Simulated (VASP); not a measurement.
A VASP calculation is set up with these files.

### INCAR
```
SYSTEM = Yb
PREC = Accurate
ENCUT = 400
EDIFF = 1E-6
NELM = 100
ALGO = Normal
LREAL = .FALSE.
LASPH = .TRUE.
ISMEAR = 1
SIGMA = 0.1
GGA = PE
LMAXMIX = 6
LWAVE = .FALSE.
LCHARG = .FALSE.
ISIF = 2
```

File POSCAR:
```
Yb
1
    0.0000000000     5.1777780000     5.1777780000
    5.1777780000     0.0000000000     5.1777780000
    5.1777780000     5.1777780000     0.0000000000
Yb
1
Direct
  0.0000000000   0.0000000000   0.0000000000
```

**KPOINTS**
```
Automatic mesh
0
Gamma
3 3 3
0 0 0
```

POTCAR, in this order: Yb_2 (PBE.64 set). Program: vasp_std.

The resulting files:

standard output:
```
 POSCAR found type information on POSCAR Yb
 POSCAR found :  1 types and       1 ions
 Reading from existing POTCAR
 Reading from existing POTCAR
 LDA part: xc-table for (Slater+PW92), standard interpolation
 POSCAR, INCAR and KPOINTS ok, starting setup
 WAVECAR not read
 entering main loop
       N       E                     dE             d eps       ncg     rms          rms(c)
DAV:   1     0.891126817161E+00    0.89113E+00   -0.32206E+03    96   0.507E+02
DAV:   2    -0.181238358974E-01   -0.90925E+00   -0.90930E+00    64   0.200E+01
DAV:   3    -0.324271119592E-01   -0.14303E-01   -0.14303E-01   120   0.341E+00
DAV:   4    -0.324662208283E-01   -0.39109E-04   -0.39109E-04    96   0.154E-01
DAV:   5    -0.324670098872E-01   -0.78906E-06   -0.78893E-06    96   0.199E-02    0.549E-02
DAV:   6    -0.324316403658E-01    0.35370E-04   -0.39449E-05   104   0.361E-02    0.372E-02
DAV:   7    -0.324191187632E-01    0.12522E-04   -0.22453E-04   112   0.827E-02    0.900E-03
DAV:   8    -0.324479813804E-01   -0.28863E-04   -0.47958E-05    96   0.426E-02    0.285E-03
DAV:   9    -0.324481998442E-01   -0.21846E-06   -0.19065E-06   112   0.985E-03
   1 F= -.32448200E-01 E0= -.33425165E-01  d E =0.293090E-02
```

**OUTCAR**
```
------------------------ aborting loop because EDIFF is reached ----------------------------------------
  FORCE on cell =-STRESS in cart. coord.  units (eV):
  Direction    XX          YY          ZZ          XY          YZ          ZX
  --------------------------------------------------------------------------------------
  Total       -0.1089591     -0.1089591     -0.1089591      0.0000000     -0.0000000     -0.0000000
  in kB       -0.6288019     -0.6288019     -0.6288019      0.0000000     -0.0000000     -0.0000000
  external PRESSURE =      -0.6288019 kB  Pullay stress =       0.0000000 kB
  volume of cell :      277.63
      direct lattice vectors                 reciprocal lattice vectors
     0.000000000  5.177778000  5.177778000    -0.096566519  0.096566519  0.096566519
     5.177778000  0.000000000  5.177778000     0.096566519 -0.096566519  0.096566519
     5.177778000  5.177778000  0.000000000     0.096566519  0.096566519 -0.096566519
 POSITION                                       TOTAL-FORCE (eV/Angst)
 -----------------------------------------------------------------------------------
      0.00000      0.00000      0.00000        -0.000000      0.000000      0.000000
 -----------------------------------------------------------------------------------
    total drift:                               -0.000000     -0.000000     -0.000000
  FREE ENERGIE OF THE ION-ELECTRON SYSTEM (eV)
  ---------------------------------------------------
  free  energy   TOTEN  =        -0.0324481998 eV

  energy  without entropy=       -0.0353790964  energy(sigma->0) =       -0.03342517
```
(Selected blocks of OUTCAR.)

Q: The run ends quietly. Is anything wrong with it?

A: The cause: the lattice was typed in bohr, and VASP reads ångström. The run ends without an error. Against the sound run, the energy per atom (σ→0) goes up by 1.429 eV/atom; the pressure goes up by 0.35 GPa; the volume grows by 570 %. To mend it, correct POSCAR, correct KPOINTS.
### POSCAR
```
Yb
1
    0.0000000000     2.7400000000     2.7400000000
    2.7400000000     0.0000000000     2.7400000000
    2.7400000000     2.7400000000     0.0000000000
Yb
1
Direct
  0.0000000000   0.0000000000   0.0000000000
```
**KPOINTS**
```
Automatic mesh
0
Gamma
9 9 9
0 0 0
```
The mended run (PBE GGA, plane waves, VASP's PBE PAW potentials (set 64)) converges, and its OSZICAR ends with
```
   1 F= -.14621457E+01 E0= -.14627725E+01  d E =0.188035E-02
```

The compound is Yb in the fcc structure. The cell was not relaxed at this level. The 4f electrons are frozen in the core of the lanthanide potential, so the 4f levels are missing from the bands. In divalent Yb this shell is full and carries no moment.
